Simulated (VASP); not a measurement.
Method: modified Becke-Johnson potential (mBJ), VASP's PBE PAW potentials (set 64) (plane waves; VASP 6.6.1).

Input for VASP

### POSCAR
```
C
1
    2.4648607685     0.0000000000     0.0000000000
    0.0000000000     2.4648607685     0.0000000000
    0.0000000000     0.0000000000     3.5732242328
C
4
Direct
  0.0000000000   0.0000000000   0.0000000000
  0.5000000000   0.0000000000   0.2500000000
  0.5000000000   0.5000000000   0.5000000000
  0.0000000000   0.5000000000   0.7500000000
```

KPOINTS_OPT:
```
k-points along high-symmetry lines
15
Line-mode
Reciprocal
  0.000000   0.000000   0.000000 ! GAMMA
  0.500000   0.500000   0.000000 ! S

  0.000000   0.000000   0.000000 ! GAMMA
  0.000000   0.000000   0.500000 ! Z

  0.000000   0.000000   0.000000 ! GAMMA
  0.500000   0.000000   0.000000 ! X

  0.000000   0.000000   0.000000 ! GAMMA
  0.000000   0.500000   0.000000 ! Y

  0.000000   0.000000   0.000000 ! GAMMA
  0.500000   0.000000   0.500000 ! U

  0.000000   0.000000   0.000000 ! GAMMA
  0.000000   0.500000   0.500000 ! T

  0.500000   0.500000   0.000000 ! S
  0.500000   0.500000   0.500000 ! R

  0.000000   0.000000   0.500000 ! Z
  0.500000   0.500000   0.500000 ! R
```

**INCAR**
```
# general
SYSTEM   =  C
PREC     =  Accurate
ENCUT    =  520
LREAL    =  F
LASPH    =  T

# electronic loop
EDIFF    =  1E-6
NELM     =  200
ALGO     =  Normal
LMIXTAU  =  T

# smearing
ISMEAR   =  0
SIGMA    =  0.05

# functional
METAGGA  =  MBJ

# ions
ISIF     =  0

# output
LWAVE    =  F
LCHARG   =  F
LORBIT   =  11
```

**KPOINTS**
```
kpoints
0
Gamma
 9 9 6
```

POTCAR, in this order: C (PBE.64 set). Program: vasp_std. Read from the step before: WAVECAR.

Output of the run:

OUTCAR:
```
 ion  position               nearest neighbor table
   1  0.000  0.000  0.000-   2 1.52   4 1.52   4 1.52   2 1.52
   2  0.500  0.000  0.250-   1 1.52   3 1.52   3 1.52   1 1.52
   3  0.500  0.500  0.500-   2 1.52   4 1.52   2 1.52   4 1.52
   4  0.000  0.500  0.750-   1 1.52   3 1.52   1 1.52   3 1.52
  LATTYP: Found a simple tetragonal cell.
 ALAT       =     2.4648607685
 C/A-ratio  =     1.4496657493
 Subroutine PRICEL returns following result:
  LATTYP: Found a body centered tetragonal cell.
 ALAT       =     2.4648607685
 C/A-ratio  =     1.4496657493
 Subroutine GETGRP returns: Found 16 space group operations
The static configuration has the point symmetry D_2d.
 The point group associated with its full space group is D_4h.
The dynamic configuration has the point symmetry D_2d.
 Subroutine INISYM returns: Found 16 space group operations
 Subroutine IBZKPT returns following result:
 Found     60 irreducible k-points:

 Following reciprocal coordinates:
            Coordinates               Weight
  0.000000  0.000000  0.000000      1.000000
  0.111111  0.000000  0.000000      4.000000
  0.222222  0.000000  0.000000      4.000000
...
```

**OSZICAR**
```
       N       E                     dE             d eps       ncg     rms          rms(c)
DAV:   1    -0.465909807644E+01   -0.46591E+01   -0.19328E+00  1444   0.160E+01    0.107E+00
DAV:   2    -0.522764502052E+01   -0.56855E+00   -0.42248E+00  1440   0.250E+01    0.404E+00
DAV:   3    -0.557562647353E+01   -0.34798E+00   -0.81388E-02  1788   0.295E+00    0.468E+00
DAV:   4    -0.459365997464E+01    0.98197E+00   -0.66214E-02  1448   0.279E+00    0.328E+00
DAV:   5    -0.366570425778E+01    0.92796E+00   -0.51478E-02  1548   0.198E+00    0.122E+00
DAV:   6    -0.316874092033E+01    0.49696E+00   -0.95339E-03  1668   0.116E+00    0.420E-01
DAV:   7    -0.283690114967E+01    0.33184E+00   -0.86894E-03  1484   0.105E+00    0.163E-01
DAV:   8    -0.266780350535E+01    0.16910E+00   -0.42286E-03  1560   0.732E-01    0.853E-02
DAV:   9    -0.272142404518E+01   -0.53621E-01   -0.76790E-04  1652   0.375E-01    0.114E-01
DAV:  10    -0.269979048729E+01    0.21634E-01   -0.12296E-04  1580   0.144E-01    0.767E-02
DAV:  11    -0.268515565089E+01    0.14635E-01   -0.77477E-05  1640   0.745E-02    0.115E-02
DAV:  12    -0.267979954806E+01    0.53561E-02   -0.20418E-05  1624   0.562E-02    0.195E-02
DAV:  13    -0.268067861240E+01   -0.87906E-03   -0.93851E-07  1088   0.145E-02    0.116E-02
DAV:  14    -0.267882359646E+01    0.18550E-02   -0.26052E-07   840   0.735E-03    0.750E-03
DAV:  15    -0.268256188899E+01   -0.37383E-02   -0.66634E-07   808   0.891E-03    0.525E-04
DAV:  16    -0.268201086969E+01    0.55102E-03   -0.23199E-07   804   0.538E-03    0.114E-03
DAV:  17    -0.268268580159E+01   -0.67493E-03   -0.23421E-08   804   0.163E-03    0.490E-05
DAV:  18    -0.268268578853E+01    0.13055E-07   -0.10206E-08   800   0.119E-03
   1 F= -.26826858E+01 E0= -.26826858E+01  d E =-.827385E-14
       N       E                     dE             ncg
       N       E                     dE             ncg
```

### OUTCAR
```
------------------------ aborting loop because EDIFF is reached ----------------------------------------
  volume of cell :       21.71
      direct lattice vectors                 reciprocal lattice vectors
     2.464860768  0.000000000  0.000000000     0.405702429  0.000000000  0.000000000
     0.000000000  2.464860768  0.000000000     0.000000000  0.405702429  0.000000000
     0.000000000  0.000000000  3.573224233     0.000000000  0.000000000  0.279859291
 POSITION                                       TOTAL-FORCE (eV/Angst)
 -----------------------------------------------------------------------------------
      0.00000      0.00000      0.00000        -0.000000      0.000000     -0.000000
      1.23243      0.00000      0.89331         0.000000     -0.000000     -0.000000
      1.23243      1.23243      1.78661        -0.000000      0.000000      0.000000
      0.00000      1.23243      2.67992        -0.000000     -0.000000      0.000000
 -----------------------------------------------------------------------------------
    total drift:                                0.000000     -0.000000      0.000000
  FREE ENERGIE OF THE ION-ELECTRON SYSTEM (eV)
  ---------------------------------------------------
  free  energy   TOTEN  =        -2.6826857885 eV

  energy  without entropy=       -2.6826857885  energy(sigma->0) =       -2.68268579

     CMBJ =    1.0000

     CMBJA=   -0.0120

     CMBJB=    1.0230

     CMBJE=    0.5000

    CMBJ =    1.2761

 total charge

# of ion       s       p       d       tot
------------------------------------------
    1        0.880   1.782   0.000   2.662
    2        0.880   1.782   0.000   2.662
    3        0.880   1.782   0.000   2.662
    4        0.880   1.782   0.000   2.662
--------------------------------------------------
tot          3.518   7.128   0.000  10.646
```
(Selected blocks of OUTCAR.)

File OUTCAR:
```
 val. band max:       10.2385191397   @ k =   0.0000   0.0000   0.0000

 cond. band min:      14.9696898070   @ k =   0.3333   0.3333   0.0000


 Fermi energy:        10.4802034280

 k-point     1 :       0.0000    0.0000    0.0000
  band No.  band energies     occupation
      1     -12.2332      2.00000
      2      -3.4887      2.00000
      3      -3.4887      2.00000
      4       3.9708      2.00000
      5       3.9708      2.00000
      6       9.8048      2.00000
      7      10.2385      2.00000
      8      10.2385      2.00000
      9      16.1522      0.00000
     10      16.1522      0.00000
     11      16.7451      0.00000
     12      16.7451      0.00000

 k-point     2 :       0.1111    0.0000    0.0000
  band No.  band energies     occupation
      1     -11.9936      2.00000
      2      -3.4162      2.00000
      3      -3.2678      2.00000
      4       2.8902      2.00000
      5       4.1678      2.00000
      6       9.0061      2.00000
      7       9.0193      2.00000
      8      10.1122      2.00000
      9      16.3511      0.00000
     10      16.9973      0.00000
     11      17.2997      0.00000
     12      17.8097      0.00000

 k-point     3 :       0.2222    0.0000    0.0000
  band No.  band energies     occupation
      1     -11.2784      2.00000
      2      -3.4805      2.00000
      3      -2.6084      2.00000
      4       1.0425      2.00000
      5       4.7408      2.00000
      6       6.6322      2.00000
      7       7.1835      2.00000
      8       9.7004      2.00000
      9      16.9369      0.00000
     10      17.7473      0.00000
     11      18.5868      0.00000
     12      19.5742      0.00000

 k-point     4 :       0.3333    0.0000    0.0000
  band No.  band energies     occupation
      1     -10.1018      2.00000
      2      -4.5951      2.00000
      3      -1.5162      2.00000
      4       0.4941      2.00000
      5       4.1514      2.00000
      6       5.0742      2.00000
...
```

mBJ is a potential without an energy functional, so only the levels count.

The compound is C in the diamond structure. This is a bulk cell without surfaces, held at an in-plane strain of -2 % and -2 % as in an epitaxial film.
